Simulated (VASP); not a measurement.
# HfSn3O8 (Cmmm) in VASP: single point with PBE

Aim: the single point of HfSn3O8 with PBE.

Everything below comes from runs of VASP 6.6.1. Logs are shortened: lines on timing, memory, paths and dates and some standing lists are left out, and cuts for length are marked.

### 1 The cell of the first run

The structure is orthorhombic, space group Cmmm (No. 65). The conventional cell has a = 6.837 Å, b = 6.860 Å, c = 6.484 Å, α = 90.00°, β = 90.00°, γ = 90.00°. Hf (site symmetry mmm) has 6 O at 2.10 Å within 2.8 Å. Within 2.8 Å of Sn (site symmetry mm2) lie 6 O at 2.09 to 2.10 Å. Sn (site symmetry mmm) has 6 O at 2.09 to 2.10 Å within 2.8 Å. Within 2.8 Å of O (site symmetry m2m) lie 2 Sn at 2.10 Å and 1 Hf at 2.10 Å and 1 O at 2.65 Å. Within 2.8 Å of O (site symmetry m) lie 2 Sn at 2.09 to 2.10 Å and 1 Hf at 2.10 Å and 1 O at 2.66 Å. O (site symmetry m2m) has 3 Sn at 2.09 to 2.10 Å and 1 O at 2.67 Å within 2.8 Å.

### 2 Single point, PBE

The input, INCAR:

```
SYSTEM = HfSn3O8
ALGO = Normal
EDIFF = 1E-6
ENCUT = 520
GGA = PE
ISIF = 2
ISMEAR = -1
LASPH = .TRUE.
LCHARG = .TRUE.
LELF = .TRUE.
LREAL = .FALSE.
LVHAR = .TRUE.
LWAVE = .FALSE.
NBANDS = 62
NELM = 100
PREC = Accurate
SIGMA = 0.02
```

The input, KPOINTS:

```
k-points
0
G
  6 6 4
  0 0 0
```

The input, POSCAR:

```
HfSn3O8
1.0
    3.4301029071     -3.4186405581      0.0000000000
    3.4301029071      3.4186405581      0.0000000000
    0.0000000000      0.0000000000      6.4842718680
Hf Sn O
1 3 8
Direct
    0.5000000000      0.5000000000      0.0000000000
    0.0000000000      0.0000000000      0.7494891957
    0.5000000000      0.5000000000      0.5000000000
    0.0000000000      0.0000000000      0.2505108043
    0.1934201257      0.1934201257      0.0000000000
    0.8065798743      0.8065798743      0.0000000000
    0.6944173281      0.3055826719      0.7500784520
    0.3055826719      0.6944173281      0.7500784520
    0.1946959055      0.1946959055      0.5000000000
    0.8053040945      0.8053040945      0.5000000000
    0.6944173281      0.3055826719      0.2499215480
    0.3055826719      0.6944173281      0.2499215480
```

Potentials or basis: VASP PAW PBE potentials, release 64 (Hf_pv, Sn_d, O).

The run is started by

```console
$ cat potpaw_PBE.64/Hf_pv/POTCAR potpaw_PBE.64/Sn_d/POTCAR potpaw_PBE.64/O/POTCAR > POTCAR
$ mpirun -np 1 vasp_std > vasp.out
```

OUTCAR:

```text
SYSTEM = HfSn3O8
   EDIFF = 1E-6
   ENCUT = 520
   GGA = PE
   ISIF = 2
   ISMEAR = -1
   LASPH = .TRUE.
   LREAL = .FALSE.
   NELM = 100
   PREC = Accurate

 ion  position               nearest neighbor table
   1  0.500  0.500  0.000-   7 2.10   8 2.10  11 2.10  12 2.10   5 2.10   6 2.10   3 3.24   3 3.24
                             2 3.78   4 3.78   2 3.78   4 3.78   4 3.80   2 3.80   2 3.80   4 3.80
   2  0.000  0.000  0.749-   7 2.09   8 2.09   5 2.10   6 2.10   9 2.10  10 2.10   4 3.24   4 3.25
                             1 3.78   1 3.78   1 3.80   1 3.80
   3  0.500  0.500  0.500-   9 2.09  10 2.09   7 2.10   8 2.10  11 2.10  12 2.10   1 3.24   1 3.24

   4  0.000  0.000  0.251-  11 2.09  12 2.09   5 2.10   6 2.10   9 2.10  10 2.10   2 3.24   2 3.25
                             1 3.78   1 3.78   1 3.80   1 3.80
   5  0.193  0.193  0.000-   2 2.10   4 2.10   1 2.10
   6  0.807  0.807  0.000-   2 2.10   4 2.10   1 2.10
   7  0.694  0.306  0.750-   2 2.09   1 2.10   3 2.10
   8  0.306  0.694  0.750-   2 2.09   1 2.10   3 2.10
   9  0.195  0.195  0.500-   3 2.09   2 2.10   4 2.10
  10  0.805  0.805  0.500-   3 2.09   2 2.10   4 2.10
  11  0.694  0.306  0.250-   4 2.09   1 2.10   3 2.10
  12  0.306  0.694  0.250-   4 2.09   1 2.10   3 2.10

  LATTYP: Found a base centered orthorhombic cell.
 ALAT       =     6.8372811162
 B/A-ratio  =     1.0033528968
 C/A-ratio  =     0.9483699380

  Lattice vectors:

 A1 = (  -3.4301029071,  -3.4186405581,   0.0000000000)
 A2 = (   3.4301029071,  -3.4186405581,   0.0000000000)
 A3 = (   0.0000000000,   0.0000000000,   6.4842718680)

Analysis of symmetry for initial positions (statically):
=====================================================================
 Subroutine PRICEL returns:
 Original cell was already a primitive cell.

 Routine SETGRP: Setting up the symmetry group for a
 base centered orthorhombic supercell.

 Subroutine GETGRP returns: Found  8 space group operations
 (whereof  8 operations were pure point group operations)
 out of a pool of  8 trial point group operations.

The static configuration has the point symmetry D_2h.

Analysis of symmetry for dynamics (positions and initial velocities):
=====================================================================
 Subroutine PRICEL returns:
 Original cell was already a primitive cell.

 Routine SETGRP: Setting up the symmetry group for a
 base centered orthorhombic supercell.

 Subroutine GETGRP returns: Found  8 space group operations
 (whereof  8 operations were pure point group operations)
 out of a pool of  8 trial point group operations.

The dynamic configuration has the point symmetry D_2h.

 Subroutine INISYM returns: Found  8 space group operations
 (whereof  8 operations are pure point group operations),
 and found     1 'primitive' translations

----------------------------------------------------------------------------------------

                                     Primitive cell

  volume of cell :     152.0729

  direct lattice vectors                    reciprocal lattice vectors
     3.430102907 -3.418640558  0.000000000     0.145768221 -0.146256967  0.000000000
     3.430102907  3.418640558  0.000000000     0.145768221  0.146256967  0.000000000
     0.000000000  0.000000000  6.484271868     0.000000000  0.000000000  0.154219320

  length of vectors
     4.842799729  4.842799729  6.484271868     0.206493280  0.206493280  0.154219320

  position of ions in fractional coordinates (direct lattice)
     0.500000000  0.500000000  0.000000000
     0.000000000  0.000000000  0.749489196
     0.500000000  0.500000000  0.500000000
     0.000000000  0.000000000  0.250510804
     0.193420126  0.193420126  0.000000000
     0.806579874  0.806579874  0.000000000
     0.694417328  0.305582672  0.750078452
     0.305582672  0.694417328  0.750078452
     0.194695905  0.194695905  0.500000000
     0.805304095  0.805304095  0.500000000
     0.694417328  0.305582672  0.249921548
     0.305582672  0.694417328  0.249921548

  ion indices of the primitive-cell ions
   primitive index   ion index
                 1           1
                 2           2
                 3           3
                 4           4
                 5           5
                 6           6
                 7           7
                 8           8
                 9           9
                10          10
                11          11
                12          12

----------------------------------------------------------------------------------------

 KPOINTS: k-points

Automatic generation of k-mesh.
 Grid dimensions read from file:
 generate k-points for:    6    6    4

 Generating k-lattice:

  Cartesian coordinates                     Fractional coordinates (reciprocal lattice)
     0.024294704 -0.024376161  0.000000000     0.166666667  0.000000000  0.000000000
     0.024294704  0.024376161  0.000000000     0.000000000  0.166666667  0.000000000
     0.000000000  0.000000000  0.038554830     0.000000000  0.000000000  0.250000000

  Length of vectors
     0.034415547  0.034415547  0.038554830

  Shift w.r.t. Gamma in fractional coordinates (k-lattice)
     0.000000000  0.000000000  0.000000000

 Subroutine IBZKPT returns following result:
 ===========================================

 Found     39 irreducible k-points:

 Following reciprocal coordinates:
            Coordinates               Weight
  0.000000  0.000000  0.000000      1.000000
  0.166667  0.000000  0.000000      4.000000
  0.333333  0.000000  0.000000      4.000000
  0.500000  0.000000  0.000000      2.000000
  0.166667  0.166667  0.000000      2.000000
  0.333333  0.166667  0.000000      4.000000
[... 16 lines left out ...]
  0.333333  0.333333  0.250000      4.000000
  0.500000  0.333333  0.250000      8.000000
 [... further k-points ...]
   k-points           NKPTS =     39   k-points in BZ     NKDIM =     39   number of bands    NBANDS=     62
   number of dos      NEDOS =    301   number of ions     NIONS =     12
   total plane-waves  NPLWV =  62208
   dimension x,y,z NGX =    36 NGY =   36 NGZ =   48
   dimension x,y,z NGXF=    72 NGYF=   72 NGZF=   96
   ions per type =               1   3   8
   NGX,Y,Z   is equivalent  to a cutoff of  12.36, 12.36, 12.31 a.u.
   NGXF,Y,Z  is equivalent  to a cutoff of  24.72, 24.72, 24.61 a.u.
 SYSTEM =  HfSn3O8
   PREC   = accura    normal or accurate (medium, high low for compatibility)
   ISTART =      0    job   : 0-new  1-cont  2-samecut
   ICHARG =      2    charge: 1-file 2-atom 10-const
   ISPIN  =      1    spin polarized calculation?
   LNONCOLLINEAR =      F non collinear calculations
   LSORBIT =      F    spin-orbit coupling
   LASPH  =      T    aspherical Exc in radial PAW
   ENCUT  =  520.0 eV  38.22 Ry    6.18 a.u.   9.00  9.00 12.06*2*pi/ulx,y,z
   NELM   =    100;   NELMIN=  2; NELMDL= -5     # of ELM steps
   EDIFF  = 0.1E-05   stopping-criterion for ELM
   LREAL  =      F    real-space projection
   EDIFFG = 0.1E-04   stopping-criterion for IOM
   NSW    =      0    number of steps for IOM
   IBRION =     -1    ionic relax: 0-MD 1-quasi-New 2-CG
   NFREE  =      0    steps in history (QN), initial steepest desc. (CG)
   ISIF   =      2    stress and relaxation
   ISYM   =      2    0-nonsym 1-usesym 2-fastsym
   POTIM  = 0.5000    time-step for ionic-motion
   TEBEG  =    0.0;   TEEND  =   0.0 temperature during run
   PSTRESS=    0.0 pullay stress
   NELECT =     100.0000    total number of electrons
   NUPDOWN=      -1.0000    fix difference up-down
   EMIN   =  10.00;   EMAX   =-10.00  energy-range for DOS
   EFERMI =   0.00;   METHOD = LEGACY
   ISMEAR =    -1;   SIGMA  =   0.02  broadening in eV -4-tet -1-fermi 0-gaus
   EFERMI_NEDOS =   21; number of points for ismear=-14 and -15
   IALGO  =     38    algorithm
   IMIX   =      4    mixing-type and parameters
     AMIX     =   0.40;   BMIX     =  1.00
     AMIX_MAG =   1.60;   BMIX_MAG =  1.00
  volume/ion in A,a.u.               =      12.67        85.52
  Fermi-wavevector in a.u.,A,eV,Ry     =   1.423610  2.690232 27.574440  2.026664
  Thomas-Fermi vector in A             =   2.544189
   LORBIT       =      0    0 simple, 1 ext, 2 COOP (PROOUT), +10 PAW based schemes
   GGA     = PE    functional components
   LHFCALC =     F    Hartree Fock is set to
   AEXX    =    0.0000 exact exchange contribution
   IVDW    =     0    specifies the selected vdW correction
   LEPSILON=     F    determine dielectric tensor
   LRPA    =     F    only Hartree local field effects (RPA)
 non-spin polarized calculation
  energy-cutoff  :      520.00
  volume of cell :      152.07
 maximum number of plane-waves:      4132
   NGX = 19   NGY = 19   NGZ = 25

 number of electron     100.0000000 magnetization

 number of electron      99.9999980 magnetization

 Free energy of the ion-electron system (eV)
  ---------------------------------------------------
  ext. energy  EPLUGINS =         0.00000000
  ---------------------------------------------------
  free energy    TOTEN  =       -86.23367127 eV

  energy without entropy =      -86.23367127  energy(sigma->0) =      -86.23367127

 E-fermi :   5.0854     XC(G=0): -10.9177

 val. band max:        4.6618098429   @ k =   0.0000   0.0000   0.0000
 cond. band min:       6.2887790771   @ k =   0.0000   0.0000   0.0000
 fundamental gap:      1.6269692343
 Fermi energy:         5.0854028491

 k-point     1 :       0.0000    0.0000    0.0000
  band No.  band energies     occupation
      1     -24.9054      2.00000
      2     -24.8605      2.00000
      3     -24.7648      2.00000
      4     -16.2100      2.00000
      5     -16.1006      2.00000
      6     -15.8888      2.00000
[... 54 lines left out ...]
     61      14.1605      0.00000
     62      14.5676      0.00000

 k-point     2 :       0.1667    0.0000    0.0000
  band No.  band energies     occupation
      1     -24.9052      2.00000
      2     -24.8610      2.00000
      3     -24.7654      2.00000
      4     -16.2108      2.00000
      5     -16.0927      2.00000
      6     -15.9519      2.00000
[... 54 lines left out ...]
     61      14.4769      0.00000
     62      14.5665      0.00000

 k-point     3 :       0.3333    0.0000    0.0000
  band No.  band energies     occupation
      1     -24.9047      2.00000
      2     -24.8620      2.00000
      3     -24.7666      2.00000
      4     -16.2270      2.00000
      5     -16.0485      2.00000
      6     -16.0291      2.00000
[... 1354 lines left out ...]
     61      14.2582      0.00000
     62      14.9119      0.00000

 k-point    24 :       0.5000    0.3333    0.2500
  band No.  band energies     occupation
      1     -24.9059      2.00000
      2     -24.8635      2.00000
      3     -24.7687      2.00000
      4     -16.0920      2.00000
      5     -16.0107      2.00000
      6     -15.9347      2.00000
[... 54 lines left out ...]
     61      14.0942      0.00000
     62      14.3812      0.00000

 [... further k-points ...]

------------------------ aborting loop because EDIFF is reached ----------------------------------------

  FORCE on cell =-STRESS in cart. coord.  units (eV):
  Direction    XX          YY          ZZ          XY          YZ          ZX
  --------------------------------------------------------------------------------------
  -------------------------------------------------------------------------------------
  Total       -0.3610185     -0.1611274     -0.3062306      0.0000000      0.0000000      0.0000000
  in kB       -3.8035421     -1.6975724     -3.2263193      0.0000000      0.0000000      0.0000000
  external PRESSURE =      -2.9091446 kB  Pullay stress =       0.0000000 kB

 VOLUME and BASIS-vectors are now :
 -----------------------------------------------------------------------------
  energy-cutoff  :      520.00
  volume of cell :      152.07
      direct lattice vectors                 reciprocal lattice vectors
     3.430102907 -3.418640558  0.000000000     0.145768221 -0.146256967  0.000000000
     3.430102907  3.418640558  0.000000000     0.145768221  0.146256967  0.000000000
     0.000000000  0.000000000  6.484271868     0.000000000  0.000000000  0.154219320

 POSITION                                       TOTAL-FORCE (eV/Angst)
 -----------------------------------------------------------------------------------
      3.43010      0.00000      0.00000         0.000000      0.000000     -0.000000
      0.00000      0.00000      4.85989         0.000000      0.000000      0.009911
      3.43010      0.00000      3.24214         0.000000      0.000000     -0.000000
      0.00000      0.00000      1.62438         0.000000      0.000000     -0.009911
      1.32690      0.00000      0.00000         0.190926      0.000000     -0.000000
      5.53330      0.00000      0.00000        -0.190926      0.000000     -0.000000
      3.43010     -1.32929      4.86371         0.000000      0.100989      0.135998
      3.43010      1.32929      4.86371         0.000000     -0.100989      0.135998
      1.33565      0.00000      3.24214         0.011118      0.000000     -0.000000
      5.52455      0.00000      3.24214        -0.011118      0.000000     -0.000000
      3.43010     -1.32929      1.62056         0.000000      0.100989     -0.135998
      3.43010      1.32929      1.62056         0.000000     -0.100989     -0.135998
 -----------------------------------------------------------------------------------
    total drift:                                0.000000     -0.000000      0.000000

  FREE ENERGIE OF THE ION-ELECTRON SYSTEM (eV)
  ---------------------------------------------------
  free  energy   TOTEN  =       -86.2336712704 eV

  energy  without entropy=      -86.2336712704  energy(sigma->0) =      -86.23367127
```

Run time: 4.4 min. Hardware: 1 thread of Intel Xeon Platinum 8488C (Sapphire Rapids), shared host; peak memory 0.42 GiB.

What came out:

| Item | Value |
| --- | --- |
| Free energy | -86.2337 eV |
| Pressure | -0.3 GPa |
| Largest force | 0.191 eV/Å |
| Band gap on the k mesh | 1.63 eV |

Forces in eV/Å, atoms in the order of the input:
```
Hf   0.000  0.000  0.000
Sn   0.000  0.000  0.010
Sn   0.000  0.000  0.000
Sn   0.000  0.000 -0.010
O    0.191  0.000  0.000
O   -0.191  0.000  0.000
O    0.000  0.101  0.136
O    0.000 -0.101  0.136
O    0.011  0.000  0.000
O   -0.011  0.000  0.000
O    0.000  0.101 -0.136
O    0.000 -0.101 -0.136
```

Caveat: spin-orbit coupling is left out, which moves the levels of the heavy elements.
